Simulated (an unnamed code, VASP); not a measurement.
One calculation of MoSeS, two programs

Contents of INCAR:

```
PREC = Accurate
ENCUT = 520
EDIFF = 1E-7
ISMEAR = 0
SIGMA = 0.04
LREAL = F
LASPH = T
NELM = 100
ALGO = Normal
ISIF = 2
LWAVE = F
LCHARG = T
LDIPOL = T
IDIPOL = 3
DIPOL = 0.5 0.5 0.619
GGA = PS
IVDW = 12
LELF = T
LVHAR = T
LVACPOTAV = T
NBANDS = 20
```

The input KPOINTS:

```
Automatic mesh
0
Gamma
  12 12 1
```

POSCAR

```
MoSeS
1.0
    3.1167683036      0.0000000000      0.0000000000
   -1.5583841518      2.6992005287      0.0000000000
    0.0000000000      0.0000000000     24.5200000000
S Mo Se
1 1 1
Direct
    0.0000000000      0.0000000000      0.5530254517
    0.3333333333      0.6666666667      0.6160672822
    0.0000000000      0.0000000000      0.6865228268
```

Input for the unnamed code:

```yaml
crystal:
  lattice:
    - [3.1167683036, 0.0, 0.0]
    - [-1.5583841518, 2.6992005287, 0.0]
    - [0.0, 0.0, 24.52]
  atoms:
    - { symbol: S, position: [0.0, 0.0, 0.5530254517] }
    - { symbol: Mo, position: [0.3333333333, 0.6666666667, 0.6160672822] }
    - { symbol: Se, position: [0.0, 0.0, 0.6865228268] }
basis:
  ecutwfc: 420
kpoints:
  mp_grid: { grid: [12, 12, 1] }
hamiltonian:
  xc: pbesol
  dispersion: d3bj
scf:
  occupations: { method: gaussian, width: 0.04 }
  n_extra_bands: 7
  max_iter: 160
output:
  forces: true
  eigenvalues: true
  write_density: true
  write_potential: true
  elf: true
  volumetric_format: npy
efield:
  axis: 3
  dipole_correction: true
```

Alike in both runs: task single point; functional PBEsol; dispersion D3(BJ); k mesh 12 × 12 × 1; occupations gaussian, width 0.04 eV; no spin polarisation.

|  | VASP | unnamed code |
| --- | --- | --- |
| version | VASP 6.6.1 | unnamed code |
| potentials or method | VASP PAW PBE potentials, release 64 (S, Mo_sv, Se) | scalar-relativistic, plane waves, PAW |
| plane-wave cutoff (eV) | 520 | 420 |
| valence electrons in the cell | 26 | 36 |

```csv
,VASP,unnamed code,unnamed code less VASP
gap on the k mesh at the Fermi level (eV),1.63,1.62,-0.003
least direct gap on the mesh (eV),2.03,2.02,-0.003
rms of the force components (eV/Å),0.049,0.053,+0.0044
```

Atom by atom the forces differ by 0.023 eV/Å (rms over components). The two sets of potentials don't hold the same shells in valence. The unnamed code warned: «xc_potential_rough_in_thin_density».

Caveats: the PAW data sets were made with another functional, which shifts forces and pressure a little (VASP). As with any semilocal functional, this PBEsol gap is likely too small.

Time and hardware:

|  | unnamed code | VASP |
| --- | --- | --- |
| wall time | 6.3 s | not given |
| run on | 2 threads | 1 core |
| processor | Intel Xeon Platinum 8488C (Sapphire Rapids) | Intel Xeon Platinum 8488C (Sapphire Rapids) |
| launch command | `dft run input.yaml --threads 2 --pin off --max-ram 5120MiB --backend cpu --events-out ev --progress --plain --runs-dir out` | `mpirun -np 1 vasp_std > vasp.out` |

Each run was timed once on a host shared with other jobs, which can slow it. A time includes anything else that the run computed. The unnamed code was a development build. These times show the scale of the cost.
